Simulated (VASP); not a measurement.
Here is the system:

```
CELL_PARAMETERS angstrom
      5.55753    -0.05662    -0.01883
      0.86435     5.76143     0.00590
      1.60518     2.40056     7.93692
ATOMIC_POSITIONS crystal
  I  0.18134 0.00086 0.18472
  I  0.81866 0.99914 0.81528
  Cl 0.87078 0.71444 0.13669
  Cl 0.12922 0.28556 0.86331
  Cl 0.21141 0.73344 0.45764
  Cl 0.78859 0.26656 0.54236
  Cl 0.54556 0.73115 0.79550
  Cl 0.45444 0.26885 0.20450
```

All values below come from r2SCAN meta-GGA, VASP's PBE PAW potentials (set 64) (plane waves; VASP). Settings: 400 eV cut-off, 5×5×3 Γ-centred mesh, tetrahedra with Blöchl corrections, potentials I Cl.

Unless said otherwise, spin-orbit coupling is left out, though it shifts the bands of the heavy elements here.

Q: What does the run give for the energy per atom (σ→0), band gap (over mesh and band path) with the smallest direct gap where there is one?

A: 
- band gap (over mesh and band path): 1.94 eV
- smallest direct gap (over mesh and band path): 1.96 eV
- energy per atom (σ→0): -1056.0 kJ/mol of atoms

Total energies compare only between runs with the same potentials, cut-off and functional.

The structure comes from a measured ICl3 entry of the Crystallography Open Database, whose conditions weren't checked. It was relaxed first.
